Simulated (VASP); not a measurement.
# AgF in VASP: a series of runs

AgF is run at these levels: PBE, r2SCAN; tasks: single point.

Everything below comes from runs of VASP 6.6.1. Logs are shortened: lines on timing, memory, paths and dates and some standing lists are left out, and cuts for length are marked.

## (1) The cell of the first run

Symmetry: F-43m, No. 216, cubic system. The conventional cell has a = 5.425 Å, b = 5.425 Å, c = 5.425 Å, α = 90.00°, β = 90.00°, γ = 90.00°. Ag (site symmetry -43m) has 4 F at 2.35 Å within 3.1 Å. F (site symmetry -43m) has 4 Ag at 2.35 Å within 3.1 Å.

## (2) Single point, PBE (strain +1.4%)

INCAR

```
SYSTEM = AgF
PREC = Accurate ; ENCUT = 600
EDIFF = 1E-6 ; ISMEAR = -1
SIGMA = 0.02 ; LREAL = .False.
LASPH = .True. ; NELM = 120
ALGO = Normal ; ISIF = 2
LWAVE = .False. ; LCHARG = .False.
GGA = PE ; NBANDS = 16
GGA_COMPAT = .False.
```

KPOINTS

```
Automatic mesh
0
Gamma
  8 8 8
  0 0 0
```

POSCAR

```
AgF
1.0
    0.0000000000      2.7126896868      2.7126896868
    2.7126896868      0.0000000000      2.7126896868
    2.7126896868      2.7126896868      0.0000000000
Ag F
1 1
Direct
    0.0000000000      0.0000000000      0.0000000000
    0.2500000000      0.2500000000      0.2500000000
```

Potentials or basis: VASP PAW PBE potentials, release 64 (Ag, F).

Command:

```
> cat potpaw_PBE.64/Ag/POTCAR potpaw_PBE.64/F/POTCAR > POTCAR
> mpirun -np 1 vasp_std > vasp.out
```

OUTCAR:

```text
SYSTEM = AgF
   PREC = Accurate
   ENCUT = 600
   EDIFF = 1E-6
   ISMEAR = -1
   LREAL = .False.
   LASPH = .True.
   NELM = 120
   ISIF = 2
   GGA = PE

 ion  position               nearest neighbor table
   1  0.000  0.000  0.000-   2 2.35   2 2.35   2 2.35   2 2.35
   2  0.250  0.250  0.250-   1 2.35   1 2.35   1 2.35   1 2.35

  LATTYP: Found a face centered cubic cell.
 ALAT       =     5.4253793736

  Lattice vectors:

 A1 = (   0.0000000000,   2.7126896868,   2.7126896868)
 A2 = (   2.7126896868,   0.0000000000,   2.7126896868)
 A3 = (   2.7126896868,   2.7126896868,   0.0000000000)

Analysis of symmetry for initial positions (statically):
=====================================================================
 Subroutine PRICEL returns:
 Original cell was already a primitive cell.

 Routine SETGRP: Setting up the symmetry group for a
 face centered cubic supercell.

 Subroutine GETGRP returns: Found 24 space group operations
 (whereof 24 operations were pure point group operations)
 out of a pool of 48 trial point group operations.

The static configuration has the point symmetry T_d .

Analysis of symmetry for dynamics (positions and initial velocities):
=====================================================================
 Subroutine PRICEL returns:
 Original cell was already a primitive cell.

 Routine SETGRP: Setting up the symmetry group for a
 face centered cubic supercell.

 Subroutine GETGRP returns: Found 24 space group operations
 (whereof 24 operations were pure point group operations)
 out of a pool of 48 trial point group operations.

The dynamic configuration has the point symmetry T_d .

 Subroutine INISYM returns: Found 24 space group operations
 (whereof 24 operations are pure point group operations),
 and found     1 'primitive' translations

----------------------------------------------------------------------------------------

                                     Primitive cell

  volume of cell :      39.9237

  direct lattice vectors                    reciprocal lattice vectors
     0.000000000  2.712689687  2.712689687    -0.184318908  0.184318908  0.184318908
     2.712689687  0.000000000  2.712689687     0.184318908 -0.184318908  0.184318908
     2.712689687  2.712689687  0.000000000     0.184318908  0.184318908 -0.184318908

  length of vectors
     3.836322546  3.836322546  3.836322546     0.319249713  0.319249713  0.319249713

  position of ions in fractional coordinates (direct lattice)
     0.000000000  0.000000000  0.000000000
     0.250000000  0.250000000  0.250000000

  ion indices of the primitive-cell ions
   primitive index   ion index
                 1           1
                 2           2

----------------------------------------------------------------------------------------

 KPOINTS: Automatic mesh

Automatic generation of k-mesh.
 Grid dimensions read from file:
 generate k-points for:    8    8    8

 Generating k-lattice:

  Cartesian coordinates                     Fractional coordinates (reciprocal lattice)
    -0.023039863  0.023039863  0.023039863     0.125000000  0.000000000  0.000000000
     0.023039863 -0.023039863  0.023039863     0.000000000  0.125000000  0.000000000
     0.023039863  0.023039863 -0.023039863     0.000000000  0.000000000  0.125000000

  Length of vectors
     0.039906214  0.039906214  0.039906214

  Shift w.r.t. Gamma in fractional coordinates (k-lattice)
     0.000000000  0.000000000  0.000000000

 Subroutine IBZKPT returns following result:
 ===========================================

 Found     29 irreducible k-points:

 Following reciprocal coordinates:
            Coordinates               Weight
  0.000000  0.000000  0.000000      1.000000
  0.125000  0.000000  0.000000      8.000000
  0.250000  0.000000  0.000000      8.000000
  0.375000  0.000000  0.000000      8.000000
  0.500000  0.000000  0.000000      4.000000
  0.125000  0.125000  0.000000      6.000000
[... 16 lines left out ...]
  0.500000  0.250000  0.125000     48.000000
 -0.375000  0.250000  0.125000     24.000000
 [... further k-points ...]
   k-points           NKPTS =     29   k-points in BZ     NKDIM =     29   number of bands    NBANDS=     16
   number of dos      NEDOS =    301   number of ions     NIONS =      2
   total plane-waves  NPLWV =  32768
   dimension x,y,z NGX =    32 NGY =   32 NGZ =   32
   dimension x,y,z NGXF=    64 NGYF=   64 NGZF=   64
   ions per type =               1   1
   NGX,Y,Z   is equivalent  to a cutoff of  13.87, 13.87, 13.87 a.u.
   NGXF,Y,Z  is equivalent  to a cutoff of  27.73, 27.73, 27.73 a.u.
 SYSTEM =  AgF
   PREC   = accura    normal or accurate (medium, high low for compatibility)
   ISTART =      0    job   : 0-new  1-cont  2-samecut
   ICHARG =      2    charge: 1-file 2-atom 10-const
   ISPIN  =      1    spin polarized calculation?
   LNONCOLLINEAR =      F non collinear calculations
   LSORBIT =      F    spin-orbit coupling
   LASPH  =      T    aspherical Exc in radial PAW
   ENCUT  =  600.0 eV  44.10 Ry    6.64 a.u.   7.66  7.66  7.66*2*pi/ulx,y,z
   NELM   =    120;   NELMIN=  2; NELMDL= -5     # of ELM steps
   EDIFF  = 0.1E-05   stopping-criterion for ELM
   LREAL  =      F    real-space projection
   EDIFFG = 0.1E-04   stopping-criterion for IOM
   NSW    =      0    number of steps for IOM
   IBRION =     -1    ionic relax: 0-MD 1-quasi-New 2-CG
   NFREE  =      0    steps in history (QN), initial steepest desc. (CG)
   ISIF   =      2    stress and relaxation
   ISYM   =      2    0-nonsym 1-usesym 2-fastsym
   POTIM  = 0.5000    time-step for ionic-motion
   TEBEG  =    0.0;   TEEND  =   0.0 temperature during run
   PSTRESS=    0.0 pullay stress
   NELECT =      18.0000    total number of electrons
   NUPDOWN=      -1.0000    fix difference up-down
   EMIN   =  10.00;   EMAX   =-10.00  energy-range for DOS
   EFERMI =   0.00;   METHOD = LEGACY
   ISMEAR =    -1;   SIGMA  =   0.02  broadening in eV -4-tet -1-fermi 0-gaus
   EFERMI_NEDOS =   21; number of points for ismear=-14 and -15
   IALGO  =     38    algorithm
   IMIX   =      4    mixing-type and parameters
     AMIX     =   0.40;   BMIX     =  1.00
     AMIX_MAG =   1.60;   BMIX_MAG =  1.00
  volume/ion in A,a.u.               =      19.96       134.71
  Fermi-wavevector in a.u.,A,eV,Ry     =   1.255323  2.372217 21.440555  1.575836
  Thomas-Fermi vector in A             =   2.389085
   LORBIT       =      0    0 simple, 1 ext, 2 COOP (PROOUT), +10 PAW based schemes
   GGA     = PE    functional components
   LHFCALC =     F    Hartree Fock is set to
   AEXX    =    0.0000 exact exchange contribution
   IVDW    =     0    specifies the selected vdW correction
   LEPSILON=     F    determine dielectric tensor
   LRPA    =     F    only Hartree local field effects (RPA)
 non-spin polarized calculation
  energy-cutoff  :      600.00
  volume of cell :       39.92
 maximum number of plane-waves:      1363
   NGX = 15   NGY = 15   NGZ = 15

 number of electron      17.9999993 magnetization

 Free energy of the ion-electron system (eV)
  ---------------------------------------------------
  ext. energy  EPLUGINS =         0.00000000
  ---------------------------------------------------
  free energy    TOTEN  =        -6.29916589 eV

  energy without entropy =       -6.29913404  energy(sigma->0) =       -6.29914996

 E-fermi :   0.9734     XC(G=0):  -8.8293

 val. band max:        0.8638589709   @ k =   0.0000   0.0000   0.0000
 cond. band min:       1.0403741138   @ k =   0.0000   0.0000   0.0000
 fundamental gap:      0.1765151430
 Fermi energy:         0.9733810170

 k-point     1 :       0.0000    0.0000    0.0000
  band No.  band energies     occupation
      1     -20.8422      2.00000
      2      -3.2008      2.00000
      3      -3.2008      2.00000
      4      -3.2008      2.00000
      5      -0.4285      2.00000
      6      -0.4285      2.00000
[... 8 lines left out ...]
     15      18.4686      0.00000
     16      18.4686      0.00000

 k-point     2 :       0.1250    0.0000    0.0000
  band No.  band energies     occupation
      1     -20.8344      2.00000
      2      -3.2422      2.00000
      3      -3.1719      2.00000
      4      -3.1719      2.00000
      5      -0.4374      2.00000
      6      -0.4374      2.00000
[... 8 lines left out ...]
     15      18.2175      0.00000
     16      18.2175      0.00000

 k-point     3 :       0.2500    0.0000    0.0000
  band No.  band energies     occupation
      1     -20.8158      2.00000
      2      -3.2802      2.00000
      3      -3.1056      2.00000
      4      -3.1056      2.00000
      5      -0.4339      2.00000
      6      -0.4339      2.00000
[... 8 lines left out ...]
     15      17.9341      0.00000
     16      17.9341      0.00000

 k-point     4 :       0.3750    0.0000    0.0000
  band No.  band energies     occupation
      1     -20.7973      2.00000
      2      -3.2349      2.00000
      3      -3.0447      2.00000
      4      -3.0447      2.00000
      5      -0.3835      2.00000
      6      -0.3835      2.00000
[... 8 lines left out ...]
     15      17.9495      0.00000
     16      17.9495      0.00000

 k-point     5 :       0.5000    0.0000    0.0000
  band No.  band energies     occupation
      1     -20.7897      2.00000
      2      -3.1891      2.00000
      3      -3.0214      2.00000
      4      -3.0214      2.00000
      5      -0.4391      2.00000
      6      -0.3417      2.00000
[... 8 lines left out ...]
     15      18.0178      0.00000
     16      18.0178      0.00000

 k-point     6 :       0.1250    0.1250    0.0000
  band No.  band energies     occupation
      1     -20.8318      2.00000
      2      -3.2806      2.00000
      3      -3.1478      2.00000
      4      -3.1478      2.00000
      5      -0.4862      2.00000
      6      -0.4021      2.00000
[... 8 lines left out ...]
     15      19.4900      0.00000
     16      19.4900      0.00000
[... 267 lines left out ...]
 k-point    21 :       0.5000    0.5000    0.0000
  band No.  band energies     occupation
      1     -20.7731      2.00000
      2      -3.4331      2.00000
      3      -2.7514      2.00000
      4      -2.7514      2.00000
      5      -0.6267      2.00000
      6      -0.2452      2.00000
[... 8 lines left out ...]
     15      16.9638      0.00000
     16      21.9383      0.00000

 k-point    22 :       0.3750    0.2500    0.1250
  band No.  band energies     occupation
      1     -20.8021      2.00000
      2      -3.3212      2.00000
      3      -3.0296      2.00000
      4      -3.0106      2.00000
      5      -0.5513      2.00000
      6      -0.3425      2.00000
[... 8 lines left out ...]
     15      18.6805      0.00000
     16      19.4492      0.00000

 k-point    23 :       0.5000    0.2500    0.1250
  band No.  band energies     occupation
      1     -20.7874      2.00000
      2      -3.2212      2.00000
      3      -3.0185      2.00000
      4      -2.9325      2.00000
      5      -0.4930      2.00000
      6      -0.3623      2.00000
[... 8 lines left out ...]
     15      18.2911      0.00000
     16      19.8331      0.00000

 k-point    24 :      -0.3750    0.2500    0.1250
  band No.  band energies     occupation
      1     -20.7814      2.00000
      2      -3.1367      2.00000
      3      -3.0370      2.00000
      4      -2.8974      2.00000
      5      -0.5052      2.00000
      6      -0.3706      2.00000
[... 8 lines left out ...]
     15      18.1323      0.00000
     16      20.6004      0.00000

 [... further k-points ...]
[... 5 lines left out ...]
  --------------------------------------------------------------------------------------
  -------------------------------------------------------------------------------------
  Total        0.1632358      0.1632358      0.1632358      0.0000000     -0.0000000     -0.0000000
  in kB        6.5508197      6.5508197      6.5508197      0.0000000     -0.0000000     -0.0000000
  external PRESSURE =       6.5508197 kB  Pullay stress =       0.0000000 kB

 VOLUME and BASIS-vectors are now :
 -----------------------------------------------------------------------------
  energy-cutoff  :      600.00
  volume of cell :       39.92
      direct lattice vectors                 reciprocal lattice vectors
     0.000000000  2.712689687  2.712689687    -0.184318908  0.184318908  0.184318908
     2.712689687  0.000000000  2.712689687     0.184318908 -0.184318908  0.184318908
     2.712689687  2.712689687  0.000000000     0.184318908  0.184318908 -0.184318908

 POSITION                                       TOTAL-FORCE (eV/Angst)
 -----------------------------------------------------------------------------------
      0.00000      0.00000      0.00000        -0.000000     -0.000000     -0.000000
      1.35634      1.35634      1.35634         0.000000      0.000000      0.000000
 -----------------------------------------------------------------------------------
    total drift:                               -0.000000     -0.000000     -0.000000

  FREE ENERGIE OF THE ION-ELECTRON SYSTEM (eV)
  ---------------------------------------------------
  free  energy   TOTEN  =        -6.2991658891 eV

  energy  without entropy=       -6.2991340374  energy(sigma->0) =       -6.29914996
```

It took 29 s on 1 thread of Intel Xeon 8259CL, shared host; peak memory 0.19 GiB.

What came out:

```
Free energy            : -6.2992 eV
Pressure               : 0.7 GPa
Band gap on the k mesh : 0.18 eV
```

Caveat: the cell differs from its parent crystal (strain +1.4%). A k mesh can miss the band edges.

## (3) Single point, PBE (biaxial xy strain -2.8%)

INCAR

```
PREC = Accurate
ENCUT = 600
EDIFF = 1E-6
ISMEAR = -1
SIGMA = 0.02
LREAL = False
LASPH = True
NELM = 120
ALGO = Normal
ISIF = 2
LWAVE = False
LCHARG = True
GGA = PE
LELF = True
LVHAR = True
NBANDS = 16
GGA_COMPAT = False
```

KPOINTS

```
regular mesh
0
Gamma
  8 8 8
```

POSCAR

```
AgF
1.0
    0.0000000000      2.6006414830      2.6741814736
    2.6006414830      0.0000000000      2.6741814736
    2.6006414830      2.6006414830      0.0000000000
Ag F
1 1
Direct
    0.0000000000      0.0000000000      0.0000000000
    0.2500000000      0.2500000000      0.2500000000
```

Potentials or basis: VASP PAW PBE potentials, release 64 (Ag, F).

Command:

```
> cat potpaw_PBE.64/Ag/POTCAR potpaw_PBE.64/F/POTCAR > POTCAR
> mpirun -np 1 vasp_std > vasp.out
```

Wall time 61 s (1 thread of Intel Xeon 8259CL, shared host); peak memory 0.2 GiB.

Results (log left out):

| Property | Result |
| --- | --- |
| Free energy | -6.2213 eV |
| Pressure | 6.0 GPa |
| Band gap on the k mesh | zero (filled and empty bands touch) |

Stress tensor (GPa, compression positive):
```
5.84 0.00 0.00
0.00 5.84 0.00
0.00 0.00 6.28
```

Levels at points of the mesh, in eV from the Fermi level:
| k point | band 7 | band 8 | band 9 | band 10 | band 11 | band 12 |
| --- | --- | --- | --- | --- | --- | --- |
| (0.00, 0.00, 0.00) | -0.16 | -0.08 | -0.03 | -0.03 | 13.26 | 13.26 |
| (0.50, 0.00, 0.00) | -1.41 | -0.44 | -0.43 | 4.53 | 5.49 | 12.73 |
| (0.50, 0.50, 0.00) | -1.30 | -0.83 | -0.83 | 5.57 | 6.43 | 11.40 |
| (0.50, 0.00, 0.50) | -1.23 | -0.84 | -0.79 | 5.66 | 6.76 | 11.13 |

Caveat: the cell differs from its parent crystal (biaxial xy strain -2.8%); the cell stands under pressure.

[end of part 1 of 2]
